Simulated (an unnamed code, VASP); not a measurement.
# Cross-check of WS2 (2H-WS2 6 layers, 2H (AA')) between VASP and the unnamed code, part 2 of 3

Wanted: the spread between two codes on one cell, functional and k mesh. Of the first pair: The structure shown is the start of the unnamed-code relaxation below; VASP solves that cell, so the two are compared at the walk's first step.

VASP 6.6.1 and the unnamed code.

So far: The starting structure; the unnamed code: relaxation, PBE with D3(BJ).

**3. VASP: single point, PBE with D3(BJ), start cell, pair 1**

Level of this step: PBE with D3(BJ), no spin polarisation; plane waves and PAW (S, W) (VASP).

The same cell, functional, mesh and smearing now go to VASP, with its own data sets.

Lines of VASP's logs that name or quote its potential files are left out.

Contents of INCAR:

```
SYSTEM = WS2
PREC = Accurate
ENCUT = 520
EDIFF = 1E-06
NELM = 120
ISMEAR = -1
SIGMA = 0.05
LREAL = .FALSE.
ALGO = Normal
GGA = PE
IVDW = 12
NBANDS = 72
LASPH = .TRUE.
LORBIT = 11
LWAVE = .FALSE.
LCHARG = .FALSE.
ISIF = 2
LDIPOL = .TRUE.
IDIPOL = 3
DIPOL = 0.5 0.5 0.5
LVHAR = .TRUE.
GGA_COMPAT = .FALSE.
EFERMI = MIDGAP
NELMDL = -8
KPAR = 4
```

Contents of POSCAR:

```
WS2
1.0
    3.1800000000      0.0000000000      0.0000000000
   -1.5900000000      2.7539610000      0.0000000000
    0.0000000000      0.0000000000    102.7537210000
S W
12 6
Direct
    0.3333333333      0.6666666667      0.3255356563
    0.3333333333      0.6666666667      0.3593604167
    0.0000000000      0.0000000000      0.3885564397
    0.0000000000      0.0000000000      0.4223812002
    0.3333333333      0.6666666667      0.4515772232
    0.3333333333      0.6666666667      0.4854019934
    0.0000000000      0.0000000000      0.5145980164
    0.0000000000      0.0000000000      0.5484227768
    0.3333333333      0.6666666667      0.5776187998
    0.3333333333      0.6666666667      0.6114435603
    0.0000000000      0.0000000000      0.6406395833
    0.0000000000      0.0000000000      0.6744643437
    0.0000000000      0.0000000000      0.3424480365
    0.3333333333      0.6666666667      0.4054688200
    0.0000000000      0.0000000000      0.4684896131
    0.3333333333      0.6666666667      0.5315103966
    0.0000000000      0.0000000000      0.5945311800
    0.3333333333      0.6666666667      0.6575519635
```

Contents of KPOINTS:

```
Automatic mesh
0
Gamma
12 12 1
0 0 0
```

Potentials, in the order of the species: S and W (PBE family, release 64).

Launch:

```
$ mpirun -np 4 vasp_std
```

Numbers of over 12 decimals in the logs are rounded to 6 here.

The log of the run:

```text
[banner, memory and clock lines left out]
running    4 mpi-ranks, on    1 nodes
 distrk:  each k-point on    1 cores,    4 groups
 distr:  one band on    1 cores,    1 groups

 POSCAR found type information on POSCAR S W
 POSCAR found :  2 types and      18 ions
|                                                                             |
|               ----> ADVICE to this user running VASP <----                  |
|                                                                             |
|     You have a (more or less) 'large supercell' and for larger cells it     |
|     might be more efficient to use real-space projection operators.         |
|     Therefore, try LREAL= Auto in the INCAR file.                           |
|     Mind: For very accurate calculation, you might also keep the            |
|     reciprocal projection scheme (i.e. LREAL=.FALSE.).                      |
|                                                                             |

 LDA part: xc-table for (Slater+PW92), standard interpolation
|                                                                             |
|           W    W    AA    RRRRR   N    N  II  N    N   GGGG   !!!           |
|           W    W   A  A   R    R  NN   N  II  NN   N  G    G  !!!           |
|           W    W  A    A  R    R  N N  N  II  N N  N  G       !!!           |
|           W WW W  AAAAAA  RRRRR   N  N N  II  N  N N  G  GGG   !            |
|           WW  WW  A    A  R   R   N   NN  II  N   NN  G    G                |
|           W    W  A    A  R    R  N    N  II  N    N   GGGG   !!!           |
|                                                                             |
|     One of the lattice vectors is very long (>50 A), but AMIN is rather     |
|     large. This can spoil convergence since charge sloshing might occur     |
|     along the long lattice vector. If problems with convergence are         |
|     observed, try to decrease AMIN to a smaller value (e.g. 0.01).          |
|     Note: This warning only applies if the self-consistency cycle is        |
|     used.                                                                   |
|                                                                             |

 POSCAR, INCAR and KPOINTS ok, starting setup
 FFT: planning ... GRIDC
 FFT: planning ... GRID_SOFT
 FFT: planning ... GRID
 WAVECAR not read
 entering main loop
       N       E                     dE             d eps       ncg     rms          rms(c)
DAV:   1     0.815946254374E+03    0.81595E+03   -0.38892E+04  2824   0.116E+03
DAV:   2    -0.229961773025E+02   -0.83894E+03   -0.80275E+03  3896   0.240E+02
DAV:   3    -0.144434559120E+03   -0.12144E+03   -0.11959E+03  3256   0.953E+01
DAV:   4    -0.149197384060E+03   -0.47628E+01   -0.47159E+01  3712   0.211E+01
DAV:   5    -0.149395258301E+03   -0.19787E+00   -0.19717E+00  4232   0.403E+00
DAV:   6    -0.149400171873E+03   -0.49136E-02   -0.49013E-02  3840   0.680E-01
DAV:   7    -0.149400434409E+03   -0.26254E-03   -0.26219E-03  4344   0.136E-01
DAV:   8    -0.149400440897E+03   -0.64875E-05   -0.64826E-05  3704   0.197E-02    0.545E+01
DAV:   9    -0.141699283843E+03    0.77012E+01   -0.50519E+01  3808   0.199E+01    0.257E+01
DAV:  10    -0.140751353420E+03    0.94793E+00   -0.26352E+01  3648   0.174E+01    0.159E+01
DAV:  11    -0.139302135193E+03    0.14492E+01   -0.38655E+00  3688   0.695E+00    0.265E+00
DAV:  12    -0.139288689475E+03    0.13446E-01   -0.76199E-01  3832   0.252E+00    0.107E+00
DAV:  13    -0.139279320987E+03    0.93685E-02   -0.72173E-02  3728   0.100E+00    0.105E+00
DAV:  14    -0.139278652341E+03    0.66865E-03   -0.70032E-03  3656   0.292E-01    0.445E-01
[...]
DAV:  23    -0.139277454027E+03   -0.16250E-04   -0.22089E-06  2656   0.489E-03    0.212E-02
DAV:  24    -0.139277463357E+03   -0.93293E-05   -0.48194E-07  1856   0.236E-03    0.170E-02
DAV:  25    -0.139277481073E+03   -0.17716E-04   -0.63892E-07  2064   0.270E-03    0.652E-03
DAV:  26    -0.139277521640E+03   -0.40567E-04   -0.19940E-06  2472   0.350E-03    0.887E-03
DAV:  27    -0.139277534518E+03   -0.12878E-04   -0.57358E-07  2152   0.191E-03    0.912E-03
DAV:  28    -0.139277542471E+03   -0.79525E-05   -0.20803E-07  1912   0.145E-03    0.398E-03
DAV:  29    -0.139277555114E+03   -0.12643E-04   -0.27181E-07  1872   0.162E-03    0.165E-03
DAV:  30    -0.139277556012E+03   -0.89810E-06   -0.64616E-08  1640   0.109E-03
   1 F= -.14614232E+03 E0= -.14614231E+03  d E =-.534330E-05
```

From OUTCAR (step 3):

```text
ion  position               nearest neighbor table
   1  0.333  0.667  0.326-  13 2.53  13 2.53  13 2.53
   2  0.333  0.667  0.359-  13 2.53  13 2.53  13 2.53
   3  0.000  0.000  0.389-  14 2.53  14 2.53  14 2.53
   4  0.000  0.000  0.422-  14 2.53  14 2.53  14 2.53
   5  0.333  0.667  0.452-  15 2.53  15 2.53  15 2.53
   6  0.333  0.667  0.485-  15 2.53  15 2.53  15 2.53
   7  0.000  0.000  0.515-  16 2.53  16 2.53  16 2.53
   8  0.000  0.000  0.548-  16 2.53  16 2.53  16 2.53
   9  0.333  0.667  0.578-  17 2.53  17 2.53  17 2.53
  10  0.333  0.667  0.611-  17 2.53  17 2.53  17 2.53
  11  0.000  0.000  0.641-  18 2.53  18 2.53  18 2.53
  12  0.000  0.000  0.674-  18 2.53  18 2.53  18 2.53
  13  0.000  0.000  0.342-   2 2.53   1 2.53   2 2.53   1 2.53   2 2.53   1 2.53
  14  0.333  0.667  0.405-   4 2.53   4 2.53   3 2.53   3 2.53   4 2.53   3 2.53
  15  0.000  0.000  0.468-   6 2.53   6 2.53   6 2.53   5 2.53   5 2.53   5 2.53
  16  0.333  0.667  0.532-   7 2.53   8 2.53   7 2.53   8 2.53   7 2.53   8 2.53
  17  0.000  0.000  0.595-   9 2.53   9 2.53  10 2.53  10 2.53   9 2.53  10 2.53
  18  0.333  0.667  0.658-  11 2.53  12 2.53  11 2.53  12 2.53  11 2.53  12 2.53

  LATTYP: Found a hexagonal cell.
 ALAT       =     3.1800000000
 C/A-ratio  =    32.3124908805

 Subroutine GETGRP returns: Found 12 space group operations
 (whereof  6 operations were pure point group operations)

The static configuration has the point symmetry C_3v.
 The point group associated with its full space group is D_3d.

 Found     19 irreducible k-points:

   k-points           NKPTS =     19   k-points in BZ     NKDIM =     19   number of bands    NBANDS=     72

   dimension x,y,z NGX =    24 NGY =   24 NGZ =  768
   dimension x,y,z NGXF=    48 NGYF=   48 NGZF= 1536

   ENCUT  =  520.0 eV  38.22 Ry    6.18 a.u.   5.91  5.91191.05*2*pi/ulx,y,z

   NELECT =     108.0000    total number of electrons

 k-points in reciprocal lattice and weights: Automatic mesh
   0.00000000  0.00000000  0.00000000       0.007
   0.08333333 -0.00000000  0.00000000       0.042
   0.16666667 -0.00000000  0.00000000       0.042
   0.25000000 -0.00000000  0.00000000       0.042
   0.33333333 -0.00000000  0.00000000       0.042
   0.41666667 -0.00000000  0.00000000       0.042
   0.50000000 -0.00000000  0.00000000       0.021
   0.08333333  0.08333333  0.00000000       0.042
   0.16666667  0.08333333  0.00000000       0.083
[...]
0.33333333  0.25000000  0.00000000       0.083
   0.33333333  0.33333333  0.00000000       0.014

 dipolmoment           0.000000      0.000000     -0.000012 electrons x Angstroem

 average (electrostatic) potential at core
       1 -92.9783       2 -92.9952       3 -92.9992       4 -92.9990       5 -92.9990
       6 -92.9991       7 -92.9992       8 -92.9993       9 -92.9993      10 -92.9994
      11 -92.9954      12 -92.9785      13 -47.5731      14 -47.5733      15 -47.5733
      16 -47.5735      17 -47.5735      18 -47.5733

 E-fermi :  -0.9471

 k-point     1 :       0.0000    0.0000    0.0000
  band No.  band energies     occupation
    ...
     50      -2.2437      2.00000
     51      -1.9857      2.00000
     52      -1.7893      2.00000
     53      -1.6551      2.00000
     54      -1.5780      1.99999
     55       0.9019      0.00000
     56       0.9019      0.00000
     57       0.9249      0.00000
     58       0.9249      0.00000
     59       0.9583      0.00000
    ...

 k-point     2 :       0.0833   -0.0000    0.0000
  band No.  band energies     occupation
    ...
     50      -2.2024      2.00000
     51      -2.0073      2.00000
     52      -1.8558      2.00000
     53      -1.7531      2.00000
     54      -1.6950      2.00000
     55       0.6839      0.00000
     56       0.6938      0.00000
     57       0.7127      0.00000
     58       0.7349      0.00000
     59       0.7537      0.00000
    ...

 k-point     3 :       0.1667   -0.0000    0.0000
  band No.  band energies     occupation
    ...
     50      -2.3268      2.00000
     51      -2.2144      2.00000
     52      -2.1369      2.00000
     53      -2.0909      2.00000
     54      -2.0678      2.00000
     55       0.0897      0.00000
     56       0.1475      0.00000
     57       0.2413      0.00000
     58       0.3563      0.00000
     59       0.4715      0.00000
    ...

 Edisp (eV)   -6.86476

  Total     -23.56656   -23.56656   -59.41333     0.00000     0.00000     0.00000
  in kB     -41.95892   -41.95892  -105.78206     0.00000     0.00000     0.00000
  external pressure =      -63.23 kB  Pullay stress =        0.00 kB

  energy-cutoff  :      520.00
  volume of cell :      899.88
      direct lattice vectors                 reciprocal lattice vectors
     3.180000000  0.000000000  0.000000000     0.314465409  0.181556674  0.000000000
    -1.590000000  2.753961000  0.000000000     0.000000000  0.363113348  0.000000000
     0.000000000  0.000000000102.753721000     0.000000000  0.000000000  0.009732008

 POSITION                                       TOTAL-FORCE (eV/Angst)
 -----------------------------------------------------------------------------------
     -0.00000      1.83597     33.45000        -0.000000     -0.000000      2.772423
     -0.00000      1.83597     36.92562         0.000000      0.000000     -2.734824
      0.00000      0.00000     39.92562         0.000000     -0.000000      2.748251
      0.00000      0.00000     43.40124         0.000000      0.000000     -2.746735
     -0.00000      1.83597     46.40124        -0.000000     -0.000000      2.747257
     -0.00000      1.83597     49.87686         0.000000     -0.000000     -2.747141
      0.00000      0.00000     52.87686        -0.000000      0.000000      2.747141
      0.00000      0.00000     56.35248         0.000000      0.000000     -2.747257
     -0.00000      1.83597     59.35248        -0.000000      0.000000      2.746735
     -0.00000      1.83597     62.82810        -0.000000     -0.000000     -2.748251
      0.00000      0.00000     65.82810        -0.000000     -0.000000      2.734824
      0.00000      0.00000     69.30372         0.000000      0.000000     -2.772423
      0.00000      0.00000     35.18781         0.000000      0.000000      0.020646
     -0.00000      1.83597     41.66343         0.000000     -0.000000      0.001142
      0.00000      0.00000     48.13905         0.000000     -0.000000      0.000028
     -0.00000      1.83597     54.61467        -0.000000     -0.000000     -0.000028
      0.00000      0.00000     61.09029        -0.000000      0.000000     -0.001142
     -0.00000      1.83597     67.56591        -0.000000      0.000000     -0.020646
 -----------------------------------------------------------------------------------
    total drift:                                0.000001     -0.000000     -0.001252

  FREE ENERGIE OF THE ION-ELECTRON SYSTEM (eV)
  ---------------------------------------------------
  free  energy   TOTEN  =      -146.1423161230 eV

  energy  without entropy=     -146.1423107797  energy(sigma->0) =     -146.14231345

 vacuum level on the upper side and lower side of the slab         4.036         4.036

 total charge
# of ion       s       p       d       tot
------------------------------------------
    1        1.365   2.285   0.000   3.649
    2        1.366   2.283   0.000   3.650
    3        1.367   2.283   0.000   3.649
    4        1.367   2.283   0.000   3.649
    5        1.367   2.283   0.000   3.649
    6        1.367   2.283   0.000   3.649
    7        1.367   2.283   0.000   3.649
    8        1.367   2.283   0.000   3.649
    9        1.367   2.283   0.000   3.649
   10        1.367   2.283   0.000   3.649
   11        1.366   2.283   0.000   3.650
   12        1.365   2.285   0.000   3.649
   13        0.510   0.590   3.985   5.084
   14        0.510   0.589   3.986   5.085
   15        0.510   0.589   3.986   5.085
   16        0.510   0.589   3.986   5.085
   17        0.510   0.589   3.986   5.085
   18        0.510   0.590   3.985   5.084
--------------------------------------------------
tot         19.454  30.936  23.913  74.303

[... 3 further parts left out ...]
```

This run has no spin polarisation, so a moment on W, if there is one, isn't seen.

**4. Comparison**

Known differences besides the potentials themselves: the unnamed code cuts the interaction across the vacuum, VASP repeats the sheet with a dipole correction (LDIPOL); the data sets hold 156 valence electrons in the unnamed code (on its default PAW (the set named soft_2) files) and 108 in VASP; the cutoff is 420 eV in the unnamed code and 520 eV in VASP. Total energies have different zeros and are not compared.

Forces on 8 of the 18 atoms, those with the largest forces and the largest differences (eV/Å; atoms numbered as in POSCAR):

| atom | unnamed code x, y, z | VASP x, y, z |
| --- | --- | --- |
| S1 | 0.000, 0.000, 2.684 | 0.000, 0.000, 2.772 |
| S3 | 0.000, 0.000, 2.662 | 0.000, 0.000, 2.748 |
| S5 | 0.000, 0.000, 2.661 | 0.000, 0.000, 2.747 |
| S6 | 0.000, 0.000, -2.660 | 0.000, 0.000, -2.747 |
| S8 | 0.000, 0.000, -2.661 | 0.000, 0.000, -2.747 |
| S9 | 0.000, 0.000, 2.660 | 0.000, 0.000, 2.747 |
| S10 | 0.000, 0.000, -2.662 | 0.000, 0.000, -2.748 |
| S12 | 0.000, 0.000, -2.684 | 0.000, 0.000, -2.772 |

The forces differ by 41 meV/Å r.m.s., which is 3.2 % of the r.m.s. force of 1.296 eV/Å (both taken over all components). Where the cell holds vacuum, a pressure given here is an average over it and none of the material.

**5. The unnamed code: relaxation, PBE with D3(BJ)**

This run makes the geometry at which the two programs are then compared.

The structure compared here is the end of the unnamed-code relaxation.

This is the run of step 2 again, met here at its other cell.

[end of part 2 of 3]

[Lines on the potential files, build, host, timing and source positions are cut from VASP's logs without a mark.]

[Logs are printed without paths, hosts, clocks, repeated set-up lines and the standing remarks that a program may print on its own settings, such as how far it seeks lower states.]

[Hosts, paths, dates, database ids (printed as entryN), source tags and the programs' standing remarks are cut or masked in the printed files.]

[VASP runs that did not converge can be left out without a line of their own.]
